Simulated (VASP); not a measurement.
# ZnCdO2 (R3m) in VASP: single point with PBE

Aim: the single point of ZnCdO2 with PBE.

Program: VASP 6.6.1. These are calculated values, not measurements. Logs are shortened: lines on timing, memory, paths and dates and some standing lists are left out, and cuts for length are marked.

## 1. The cell of the first run

Symmetry: R3m, No. 160, trigonal system. The conventional cell has a = 3.363 Å, b = 3.363 Å, c = 17.013 Å, α = 90.00°, β = 90.00°, γ = 120.00°. Within 2.6 Å of Zn (site symmetry 3m) lie 4 O at 1.93 to 2.03 Å. Within 2.9 Å of Cd (site symmetry 3m) lie 4 O at 2.16 to 2.19 Å. O (site symmetry 3m) has 3 Zn at 2.03 Å and 1 Cd at 2.19 Å within 2.7 Å. O (site symmetry 3m) has 1 Zn at 1.93 Å and 3 Cd at 2.16 Å within 2.6 Å.

## 2. Single point, PBE

Contents of INCAR:

```
SYSTEM = ZnCdO2
ALGO     = Normal         ! electronic algorithm
EDIFF    = 1E-6           ! SCF threshold, eV
ENCUT    = 600            ! plane-wave cutoff, eV
GGA      = PE             ! functional
GGA_COMPAT= .False.      
ISIF     = 2              ! what is computed and relaxed
ISMEAR   = -1             ! smearing method
LASPH    = .True.         ! aspherical terms in the spheres
LCHARG   = .False.        ! write CHGCAR
LREAL    = .False.        ! projectors in reciprocal space
LWAVE    = .False.        ! write WAVECAR
NBANDS   = 26             ! bands
NELM     = 120            ! most SCF steps
PREC     = Accurate       ! precision mode
SIGMA    = 0.02           ! smearing width, eV
```

Contents of KPOINTS:

```
k-points
0
Gamma
  6 6 6
  0 0 0
```

Contents of POSCAR:

```
ZnCdO2
1.0
    1.6815571651      0.9708474819      5.6709036020
   -1.6815571651      0.9708474819      5.6709036020
    0.0000000000     -1.9416949638      5.6709036020
Zn Cd O
1 1 2
Direct
    0.9994641409     -0.0005358591     -0.0005358591
    0.4967756397      0.4967756397      0.4967756397
    0.3679561409      0.3679561409      0.3679561409
    0.8858040785      0.8858040785      0.8858040785
```

Potentials or basis: VASP PAW PBE potentials, release 64 (Zn, Cd, O).

The run is started by

```bash
$ cat potpaw_PBE.64/Zn/POTCAR potpaw_PBE.64/Cd/POTCAR potpaw_PBE.64/O/POTCAR > POTCAR
$ mpirun -np 1 vasp_std > vasp.out
```

OUTCAR:

```text
SYSTEM = ZnCdO2
   EDIFF = 1E-6
   ENCUT = 600
   GGA = PE
   ISIF = 2
   ISMEAR = -1
   LASPH = .True.
   LREAL = .False.
   NELM = 120
   PREC = Accurate

 ion  position               nearest neighbor table
   1  0.999  0.999  0.999-   4 1.93   3 2.03   3 2.03   3 2.03   2 3.40   2 3.40   2 3.40
   2  0.497  0.497  0.497-   4 2.16   4 2.16   4 2.16   3 2.19   1 3.40   1 3.40   1 3.40
   3  0.368  0.368  0.368-   1 2.03   1 2.03   1 2.03   2 2.19
   4  0.886  0.886  0.886-   1 1.93   2 2.16   2 2.16   2 2.16

  LATTYP: Found a trigonal (rhomboedric) cell.
 ALAT       =     5.9941076897
 COS(alpha) =     0.8426001968

  Lattice vectors:

 A1 = (   1.6815571651,   0.9708474819,   5.6709036020)
 A2 = (  -1.6815571651,   0.9708474819,   5.6709036020)
 A3 = (   0.0000000000,  -1.9416949638,   5.6709036020)

Analysis of symmetry for initial positions (statically):
=====================================================================
 Subroutine PRICEL returns:
 Original cell was already a primitive cell.

 Routine SETGRP: Setting up the symmetry group for a
 trigonal (rhombohedral) supercell.

 Subroutine GETGRP returns: Found  6 space group operations
 (whereof  6 operations were pure point group operations)
 out of a pool of 12 trial point group operations.

The static configuration has the point symmetry C_3v.

Analysis of symmetry for dynamics (positions and initial velocities):
=====================================================================
 Subroutine PRICEL returns:
 Original cell was already a primitive cell.

 Routine SETGRP: Setting up the symmetry group for a
 trigonal (rhombohedral) supercell.

 Subroutine GETGRP returns: Found  6 space group operations
 (whereof  6 operations were pure point group operations)
 out of a pool of 12 trial point group operations.

The dynamic configuration has the point symmetry C_3v.

 Subroutine INISYM returns: Found  6 space group operations
 (whereof  6 operations are pure point group operations),
 and found     1 'primitive' translations

----------------------------------------------------------------------------------------

                                     Primitive cell

  volume of cell :      55.5477

  direct lattice vectors                    reciprocal lattice vectors
[... 82 lines left out ...]
   PREC   = accura    normal or accurate (medium, high low for compatibility)
   ISTART =      0    job   : 0-new  1-cont  2-samecut
   ICHARG =      2    charge: 1-file 2-atom 10-const
   ISPIN  =      1    spin polarized calculation?
   LNONCOLLINEAR =      F non collinear calculations
   LSORBIT =      F    spin-orbit coupling
   LASPH  =      T    aspherical Exc in radial PAW
   ENCUT  =  600.0 eV  44.10 Ry    6.64 a.u.  11.97 11.97 11.97*2*pi/ulx,y,z
   NELM   =    120;   NELMIN=  2; NELMDL= -5     # of ELM steps
   EDIFF  = 0.1E-05   stopping-criterion for ELM
   LREAL  =      F    real-space projection
   EDIFFG = 0.1E-04   stopping-criterion for IOM
   NSW    =      0    number of steps for IOM
   IBRION =     -1    ionic relax: 0-MD 1-quasi-New 2-CG
   NFREE  =      0    steps in history (QN), initial steepest desc. (CG)
   ISIF   =      2    stress and relaxation
   ISYM   =      2    0-nonsym 1-usesym 2-fastsym
   POTIM  = 0.5000    time-step for ionic-motion
   TEBEG  =    0.0;   TEEND  =   0.0 temperature during run
   PSTRESS=    0.0 pullay stress
   NELECT =      36.0000    total number of electrons
   NUPDOWN=      -1.0000    fix difference up-down
   EMIN   =  10.00;   EMAX   =-10.00  energy-range for DOS
   EFERMI =   0.00;   METHOD = LEGACY
   ISMEAR =    -1;   SIGMA  =   0.02  broadening in eV -4-tet -1-fermi 0-gaus
   EFERMI_NEDOS =   21; number of points for ismear=-14 and -15
   IALGO  =     38    algorithm
   IMIX   =      4    mixing-type and parameters
     AMIX     =   0.40;   BMIX     =  1.00
     AMIX_MAG =   1.60;   BMIX_MAG =  1.00
  volume/ion in A,a.u.               =      13.89        93.71
  Fermi-wavevector in a.u.,A,eV,Ry     =   1.416730  2.677231 27.308560  2.007123
  Thomas-Fermi vector in A             =   2.538034
   LORBIT       =      0    0 simple, 1 ext, 2 COOP (PROOUT), +10 PAW based schemes
   GGA     = PE    functional components
   LHFCALC =     F    Hartree Fock is set to
   AEXX    =    0.0000 exact exchange contribution
   IVDW    =     0    specifies the selected vdW correction
   LEPSILON=     F    determine dielectric tensor
   LRPA    =     F    only Hartree local field effects (RPA)
 non-spin polarized calculation
  energy-cutoff  :      600.00
  volume of cell :       55.55
 maximum number of plane-waves:      1867
   NGX = 23   NGY = 23   NGZ = 23

 number of electron      36.0000007 magnetization

 Free energy of the ion-electron system (eV)
  ---------------------------------------------------
  ext. energy  EPLUGINS =         0.00000000
  ---------------------------------------------------
  free energy    TOTEN  =       -16.37303049 eV

  energy without entropy =      -16.37261987  energy(sigma->0) =      -16.37282518

 E-fermi :   0.8964     XC(G=0): -10.5962

 val. band max:        0.8956913008   @ k =   0.0000   0.0000   0.0000
 cond. band min:       1.5876435251   @ k =   0.1667   0.1667   0.1667
 fundamental gap:      0.6919522243
 Fermi energy:         0.8963981170

 k-point     1 :       0.0000    0.0000    0.0000
  band No.  band energies     occupation
      1     -16.6323      2.00000
      2     -16.0976      2.00000
      3      -6.2536      2.00000
      4      -6.2536      2.00000
      5      -6.2174      2.00000
      6      -5.4862      2.00000
[... 685 lines left out ...]
     25      13.4791      0.00000
     26      13.8331      0.00000

 [... further k-points ...]
[... 5 lines left out ...]
  --------------------------------------------------------------------------------------
  -------------------------------------------------------------------------------------
  Total        1.9765669      1.9765669      2.1006273     -0.0000000     -0.0000000      0.0000000
  in kB       57.0106419     57.0106419     60.5889498     -0.0000000     -0.0000000      0.0000000
  external PRESSURE =      58.2034112 kB  Pullay stress =       0.0000000 kB

 VOLUME and BASIS-vectors are now :
 -----------------------------------------------------------------------------
  energy-cutoff  :      600.00
  volume of cell :       55.55
      direct lattice vectors                 reciprocal lattice vectors
     1.681557165  0.970847482  5.670903602     0.297343445  0.171671318  0.058779580
    -1.681557165  0.970847482  5.670903602    -0.297343445  0.171671318  0.058779580
     0.000000000 -1.941694964  5.670903602     0.000000000 -0.343342636  0.058779580

 POSITION                                       TOTAL-FORCE (eV/Angst)
 -----------------------------------------------------------------------------------
      0.00000      0.00000     17.00359         0.000000      0.000000      0.111948
      0.00000      0.00000      8.45150         0.000000      0.000000     -0.117121
      0.00000      0.00000      6.25993         0.000000     -0.000000     -0.023846
      0.00000      0.00000     15.06993         0.000000      0.000000      0.029018
 -----------------------------------------------------------------------------------
    total drift:                               -0.000000      0.000000      0.000169

  FREE ENERGIE OF THE ION-ELECTRON SYSTEM (eV)
  ---------------------------------------------------
  free  energy   TOTEN  =       -16.3730304851 eV

  energy  without entropy=      -16.3726198749  energy(sigma->0) =      -16.37282518
```

stdout:

```text
POSCAR found type information on POSCAR ZnCdO
 POSCAR found :  3 types and       4 ions
 scaLAPACK will be used
 LDA part: xc-table for (Slater+PW92), standard interpolation
 POSCAR, INCAR and KPOINTS ok, starting setup
 FFT: planning ... GRIDC
 FFT: planning ... GRID_SOFT
 FFT: planning ... GRID
 WAVECAR not read
 entering main loop
```

It took 2.1 min on 1 thread of Intel Xeon 8481C, shared host; peak memory 0.36 GiB.

What came out:

- Free energy: -16.3730 eV
- Pressure: 5.8 GPa
- Largest force: 0.117 eV/Å
- Band gap on the k mesh: 0.03 eV

Forces on the atoms (eV/Å):
```
Zn   0.000  0.000  0.112
Cd   0.000  0.000 -0.117
O    0.000  0.000 -0.024
O    0.000  0.000  0.029
```

Stress tensor (GPa, compression positive):
```
5.70 0.00 0.00
0.00 5.70 0.00
0.00 0.00 6.06
```

Levels at points of the mesh, in eV from the valence-band top:
| k point | band 14 | band 15 | band 16 | band 17 | band 18 | band 19 | band 20 | band 21 | band 22 | band 23 |
| --- | --- | --- | --- | --- | --- | --- | --- | --- | --- | --- |
| (0.00, 0.00, 0.00) | -0.83 | -0.83 | -0.18 | 0.00 | 0.00 | 0.03 | 4.86 | 6.99 | 12.47 | 12.47 |
| (0.50, 0.00, 0.00) | -3.27 | -2.09 | -1.75 | -1.60 | -0.97 | 5.11 | 5.66 | 7.58 | 8.08 | 10.12 |
| (0.50, 0.50, 0.00) | -3.10 | -2.05 | -2.02 | -0.84 | -0.58 | 4.54 | 4.84 | 7.36 | 8.05 | 10.99 |
| (0.50, 0.50, 0.50) | -2.35 | -0.56 | -0.56 | -0.24 | -0.24 | 2.22 | 2.93 | 8.69 | 10.30 | 12.59 |

Caveat: the cell stands under pressure; the smearing spreads over this small gap; semilocal functionals underestimate gaps, and a narrow one can read as zero.

The gap in the log of VASP goes by the Fermi energy; the results here count the filled bands.